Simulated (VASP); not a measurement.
Method: PBE GGA with D3 dispersion (Becke-Johnson damping), VASP's PBE PAW potentials (set 64) (plane waves; VASP).

VASP input:

POSCAR:
```
C on Ag
1
    4.9200000000     0.0000000000     0.0000000000
   -2.4600000000     4.2608450000     0.0000000000
    0.0000000000     0.0000000000    24.9840880000
Ag C
12 8
Direct
  0.0000000000   0.0000000000   0.2969726217
  0.3333330000   0.9999011189   0.3910612462
  0.3333330000   0.3327569604   0.4844892398
  0.0000000000   0.0000000000   0.5792155250
  0.3333330000   0.6666670000   0.2966957133
  0.6665681189   0.6666670000   0.3910612462
  0.6672430396   0.0005760396   0.4844892398
  0.3333330000   0.6666670000   0.5785547153
  0.6666670000   0.3333330000   0.2969726217
  0.0000988811   0.3334318811   0.3910612462
  0.9994239604   0.6666670000   0.4844892398
  0.6666670000   0.3333330000   0.5792155250
  0.6666670000   0.3333330000   0.7059131602
  0.4991551704   0.4994894535   0.7059872499
  0.6663327169   0.8338435465   0.7059872499
  0.5005105465   0.9996657169   0.7059872499
  0.1675118296   0.3336672831   0.7059872499
  0.0003342831   0.5008448296   0.7059872499
  0.1661564535   0.8324881704   0.7059872499
  0.0000000000   0.0000000000   0.7059131602
```

**INCAR**
```
ALGO  =  Normal
DIPOL  =  0.5 0.5 0.5
EDIFF  =  1E-5
EDIFFG  =  -0.03
ENCUT  =  450
GGA  =  PE
IBRION  =  2
IDIPOL  =  3
ISIF  =  2
ISMEAR  =  1
IVDW  =  12
LASPH  =  .True.
LCHARG  =  .False.
LDIPOL  =  .True.
LMAXMIX  =  4
LREAL  =  Auto
LWAVE  =  .True.
NELM  =  100
NELMIN  =  4
NSW  =  120
PREC  =  Normal
SIGMA  =  0.1
SYMPREC  =  1E-4
SYSTEM  =  C on Ag
```

KPOINTS:
```
Automatic mesh
0
Gamma
6 6 1
0 0 0
```

POTCAR, in this order: Ag C (PBE.64 set). Program: vasp_std.

What VASP printed:

OSZICAR:
```
...
DAV:   3    -0.103977059076E+03   -0.12886E-05   -0.49325E-05  1054   0.501E-02    0.116E-02
DAV:   4    -0.103977064961E+03   -0.58846E-05   -0.13096E-04   858   0.942E-02    0.151E-02
DAV:   5    -0.103977055280E+03    0.96802E-05   -0.67957E-05   874   0.668E-02
   6 F= -.11105176E+03 E0= -.11104897E+03  d E =-.373972E-02
       N       E                     dE             d eps       ncg     rms          rms(c)
DAV:   1    -0.103980591284E+03   -0.35263E-02   -0.76681E-01  1376   0.264E+00    0.955E-02
DAV:   2    -0.103981052465E+03   -0.46118E-03   -0.65797E-03  1482   0.330E-01    0.680E-02
DAV:   3    -0.103981041981E+03    0.10484E-04   -0.73996E-04  1506   0.180E-01    0.411E-02
DAV:   4    -0.103981070524E+03   -0.28542E-04   -0.11969E-03  1526   0.284E-01    0.364E-02
DAV:   5    -0.103981000249E+03    0.70274E-04   -0.47935E-04  1150   0.177E-01    0.119E-02
DAV:   6    -0.103980999825E+03    0.42427E-06   -0.33134E-05  1052   0.343E-02
   7 F= -.11105205E+03 E0= -.11104935E+03  d E =-.288100E-03
       N       E                     dE             d eps       ncg     rms          rms(c)
DAV:   1    -0.103979779797E+03    0.12205E-02   -0.10854E-01  1376   0.994E-01    0.362E-02
DAV:   2    -0.103979845272E+03   -0.65476E-04   -0.94860E-04  1466   0.134E-01    0.282E-02
DAV:   3    -0.103979848953E+03   -0.36811E-05   -0.21164E-04  1408   0.113E-01    0.200E-02
DAV:   4    -0.103979840754E+03    0.81994E-05   -0.19490E-04  1122   0.115E-01    0.115E-02
DAV:   5    -0.103979835631E+03    0.51232E-05   -0.45928E-05   888   0.538E-02
   8 F= -.11105227E+03 E0= -.11104952E+03  d E =-.503478E-03
       N       E                     dE             d eps       ncg     rms          rms(c)
DAV:   1    -0.103981968093E+03   -0.21273E-02   -0.16212E-01  1376   0.120E+00    0.350E-02
DAV:   2    -0.103982057623E+03   -0.89530E-04   -0.10977E-03  1494   0.141E-01    0.251E-02
DAV:   3    -0.103982054941E+03    0.26816E-05   -0.69438E-05  1172   0.586E-02    0.160E-02
DAV:   4    -0.103982060490E+03   -0.55491E-05   -0.15781E-04   862   0.104E-01    0.131E-02
DAV:   5    -0.103982049645E+03    0.10846E-04   -0.77256E-05   866   0.717E-02    0.260E-03
DAV:   6    -0.103982049703E+03   -0.58597E-07   -0.52871E-06   844   0.133E-02
   9 F= -.11105273E+03 E0= -.11105003E+03  d E =-.463629E-03
       N       E                     dE             d eps       ncg     rms          rms(c)
DAV:   1    -0.103984893399E+03   -0.28438E-02   -0.35747E-01  1372   0.178E+00    0.520E-02
DAV:   2    -0.103985095141E+03   -0.20174E-03   -0.24266E-03  1506   0.208E-01    0.367E-02
DAV:   3    -0.103985093119E+03    0.20216E-05   -0.14775E-04  1468   0.843E-02    0.235E-02
DAV:   4    -0.103985105374E+03   -0.12255E-04   -0.33520E-04  1104   0.151E-01    0.193E-02
DAV:   5    -0.103985082497E+03    0.22877E-04   -0.16562E-04   858   0.104E-01    0.375E-03
DAV:   6    -0.103985082380E+03    0.11719E-06   -0.10788E-05   850   0.205E-02
  10 F= -.11105317E+03 E0= -.11105053E+03  d E =-.902993E-03
       N       E                     dE             d eps       ncg     rms          rms(c)
DAV:   1    -0.103989485115E+03   -0.44026E-02   -0.14297E+00  1372   0.357E+00    0.104E-01
DAV:   2    -0.103990294395E+03   -0.80928E-03   -0.96787E-03  1506   0.416E-01    0.735E-02
DAV:   3    -0.103990278073E+03    0.16321E-04   -0.55566E-04  1500   0.160E-01    0.465E-02
DAV:   4    -0.103990338840E+03   -0.60766E-04   -0.13242E-03  1548   0.300E-01    0.389E-02
DAV:   5    -0.103990244254E+03    0.94586E-04   -0.70564E-04  1258   0.212E-01    0.756E-03
DAV:   6    -0.103990243073E+03    0.11804E-05   -0.44856E-05  1034   0.441E-02
  11 F= -.11105315E+03 E0= -.11105063E+03  d E =-.886216E-03
       N       E                     dE             d eps       ncg     rms          rms(c)
DAV:   1    -0.103986956037E+03    0.32882E-02   -0.53492E-01  1372   0.218E+00    0.635E-02
DAV:   2    -0.103987259816E+03   -0.30378E-03   -0.36715E-03  1490   0.266E-01    0.475E-02
DAV:   3    -0.103987276075E+03   -0.16258E-04   -0.56312E-04  1472   0.187E-01    0.369E-02
DAV:   4    -0.103987249360E+03    0.26715E-04   -0.55540E-04  1312   0.193E-01    0.189E-02
DAV:   5    -0.103987237418E+03    0.11941E-04   -0.14602E-04  1074   0.941E-02    0.681E-03
DAV:   6    -0.103987237182E+03    0.23649E-06   -0.15490E-05   880   0.233E-02
  12 F= -.11105331E+03 E0= -.11105071E+03  d E =-.104781E-02
       N       E                     dE             d eps       ncg     rms          rms(c)
DAV:   1    -0.103988573725E+03   -0.13363E-02   -0.10191E-01  1372   0.953E-01    0.273E-02
DAV:   2    -0.103988629606E+03   -0.55881E-04   -0.69118E-04  1482   0.114E-01    0.204E-02
DAV:   3    -0.103988630515E+03   -0.90927E-06   -0.82670E-05  1010   0.705E-02    0.151E-02
DAV:   4    -0.103988627012E+03    0.35030E-05   -0.10444E-04   862   0.848E-02    0.892E-03
DAV:   5    -0.103988623158E+03    0.38539E-05   -0.33948E-05   866   0.461E-02
  13 F= -.11105332E+03 E0= -.11105075E+03  d E =-.105037E-02
       N       E                     dE             d eps       ncg     rms          rms(c)
DAV:   1    -0.103987842223E+03    0.78479E-03   -0.31673E-02  1372   0.531E-01    0.153E-02
DAV:   2    -0.103987859690E+03   -0.17468E-04   -0.21264E-04  1476   0.622E-02    0.109E-02
DAV:   3    -0.103987859485E+03    0.20509E-06   -0.12113E-05   884   0.243E-02    0.686E-03
DAV:   4    -0.103987861223E+03   -0.17380E-05   -0.29996E-05   864   0.452E-02
  14 F= -.11105333E+03 E0= -.11105075E+03  d E =-.106106E-02
       N       E                     dE             d eps       ncg     rms          rms(c)
DAV:   1    -0.103988310427E+03   -0.45094E-03   -0.11064E-02  1376   0.316E-01    0.972E-03
DAV:   2    -0.103988316546E+03   -0.61189E-05   -0.80707E-05  1442   0.400E-02    0.694E-03
DAV:   3    -0.103988316354E+03    0.19217E-06   -0.72088E-06   862   0.219E-02    0.471E-03
DAV:   4    -0.103988316452E+03   -0.97807E-07   -0.13268E-05   858   0.294E-02
  15 F= -.11105333E+03 E0= -.11105076E+03  d E =-.105942E-02
       N       E                     dE             d eps       ncg     rms          rms(c)
DAV:   1    -0.103990121901E+03   -0.18055E-02   -0.13012E-01  1372   0.108E+00    0.300E-02
DAV:   2    -0.103990197813E+03   -0.75912E-04   -0.93641E-04  1430   0.128E-01    0.229E-02
DAV:   3    -0.103990192602E+03    0.52112E-05   -0.30309E-05  1152   0.314E-02    0.126E-02
DAV:   4    -0.103990197838E+03   -0.52361E-05   -0.69759E-05   862   0.676E-02
  16 F= -.11105365E+03 E0= -.11105114E+03  d E =-.325435E-03
       N       E                     dE             d eps       ncg     rms          rms(c)
DAV:   1    -0.103993022638E+03   -0.28300E-02   -0.39658E-01  1372   0.188E+00    0.519E-02
DAV:   2    -0.103993258894E+03   -0.23626E-03   -0.28710E-03  1422   0.229E-01    0.417E-02
DAV:   3    -0.103993254435E+03    0.44586E-05   -0.19412E-04  1520   0.107E-01    0.266E-02
DAV:   4    -0.103993266957E+03   -0.12522E-04   -0.40833E-04  1260   0.162E-01    0.223E-02
DAV:   5    -0.103993238593E+03    0.28364E-04   -0.22691E-04   946   0.123E-01    0.470E-03
DAV:   6    -0.103993238069E+03    0.52335E-06   -0.13533E-05   840   0.242E-02
  17 F= -.11105398E+03 E0= -.11105153E+03  d E =-.651493E-03
       N       E                     dE             d eps       ncg     rms          rms(c)
DAV:   1    -0.103994756035E+03   -0.15174E-02   -0.11084E-01  1372   0.103E+00    0.392E-02
DAV:   2    -0.103994822025E+03   -0.65990E-04   -0.98055E-04  1476   0.121E-01    0.276E-02
DAV:   3    -0.103994811100E+03    0.10925E-04   -0.49786E-05  1264   0.265E-02    0.112E-02
DAV:   4    -0.103994811520E+03   -0.42023E-06   -0.20529E-05   922   0.310E-02
  18 F= -.11105437E+03 E0= -.11105197E+03  d E =-.395582E-03
```

### OUTCAR
```
------------------------ aborting loop because EDIFF is reached ----------------------------------------
 Edisp (eV)   -7.05956
  FORCE on cell =-STRESS in cart. coord.  units (eV):
  Direction    XX          YY          ZZ          XY          YZ          ZX
  --------------------------------------------------------------------------------------
  Total       5.03110     5.03110     0.29453     0.00000     0.00000     0.00000
  in kB      15.39036    15.39036     0.90098     0.00000     0.00000     0.00000
  external pressure =       10.56 kB  Pullay stress =        0.00 kB
  volume of cell :      523.75
      direct lattice vectors                 reciprocal lattice vectors
     4.920000000  0.000000000  0.000000000     0.203252033  0.117347615  0.000000000
    -2.460000000  4.260845000  0.000000000     0.000000000  0.234695231  0.000000000
     0.000000000  0.000000000 24.984088000     0.000000000  0.000000000  0.040025475
 POSITION                                       TOTAL-FORCE (eV/Angst)
 -----------------------------------------------------------------------------------
     -0.00000      0.00000      7.38129         0.000000      0.000000      0.004783
      1.63962      0.00066      9.76265         0.001914     -0.003315     -0.017844
      0.82133      1.41798     12.11385        -0.000875      0.001516     -0.022192
     -0.00000      0.00000     14.47813        -0.000000      0.000000     -0.004363
     -0.00000      2.84056      7.38214        -0.000000      0.000000      0.012451
      1.64076      2.84056      9.76265        -0.003828      0.000000     -0.017844
      3.28133      0.00230     12.11385        -0.000875     -0.001516     -0.022192
     -0.00000      2.84056     14.46088        -0.000000      0.000000      0.004204
      2.46000      1.42028      7.38129         0.000000      0.000000      0.004783
      4.09962      1.41962      9.76265         0.001914      0.003315     -0.017844
      3.27735      2.84056     12.11385         0.001751      0.000000     -0.022192
      2.46000      1.42028     14.47813         0.000000      0.000000     -0.004363
      2.46000      1.42028     17.64572         0.000000      0.000000     -0.015948
      1.22962      2.13076     17.64907         0.000324     -0.010577      0.022418
      1.22962      3.55037     17.64907         0.000324      0.010577      0.022418
     -0.00010      4.26035     17.64907         0.008998      0.005569      0.022418
     -0.00010      1.42078     17.64907         0.008998     -0.005569      0.022418
     -1.22952      2.13058     17.64907        -0.009322      0.005008      0.022418
     -1.22952      3.55054     17.64907        -0.009322     -0.005008      0.022418
     -0.00000      0.00000     17.64572        -0.000000      0.000000     -0.015948
 -----------------------------------------------------------------------------------
    total drift:                               -0.001862      0.001086      0.051618
  FREE ENERGIE OF THE ION-ELECTRON SYSTEM (eV)
  ---------------------------------------------------
  free  energy   TOTEN  =      -111.0543722978 eV

  energy  without entropy=     -111.0471630054  energy(sigma->0) =     -111.05196920

 reached required accuracy - stopping structural energy minimisation
```
(Selected blocks of OUTCAR.)

File CONTCAR:
```
C on Ag
   1.00000000000000
     4.9199999999999999    0.0000000000000000    0.0000000000000000
    -2.4600000000000000    4.2608449999999998    0.0000000000000000
     0.0000000000000000    0.0000000000000000   24.9840879999999999
  Ag              C
    12     8
Direct
     0.0000000000000000    0.0000000000000000    0.2954398025990815
     0.3333330000000032    0.0001549395628833    0.3907547112102779
     0.3333330000000032    0.3327940112301602    0.4848625227596597
     0.0000000000000000    0.0000000000000000    0.5794941534900074
     0.3333330000000032    0.6666669999999968    0.2954737015377867
     0.6668219395628870    0.6666669999999968    0.3907547112102779
     0.6672059887698397    0.0005389887698359    0.4848625227596597
     0.3333330000000032    0.6666669999999968    0.5788034596359677
     0.6666669999999968    0.3333330000000032    0.2954398025990815
     0.9998450604371169    0.3331780604371129    0.3907547112102779
     0.9994610112301642    0.6666669999999968    0.4848625227596597
     0.6666669999999968    0.3333330000000032    0.5794941534900074
     0.6666669999999968    0.3333330000000032    0.7062785163280223
     0.4999619092730391    0.5000789936612674    0.7064123653137000
     0.6665499156117684    0.8332540063387287    0.7064123653137000
     0.4999210063387326    0.9998829156117645    0.7064123653137000
     0.1667050907269648    0.3334500843882315    0.7064123653137000
     0.0001170843882355    0.5000380907269613    0.7064123653137000
     0.1667459936612713    0.8332949092730350    0.7064123653137000
     0.0000000000000000    0.0000000000000000    0.7062785163280223
```

Only the atoms were relaxed; the cell was held fixed (ISIF = 2), so stress remains in the plane.

The cell is a graphene sheet on four layers of Ag(111), with the silver squeezed in the plane to fit graphene's lattice.
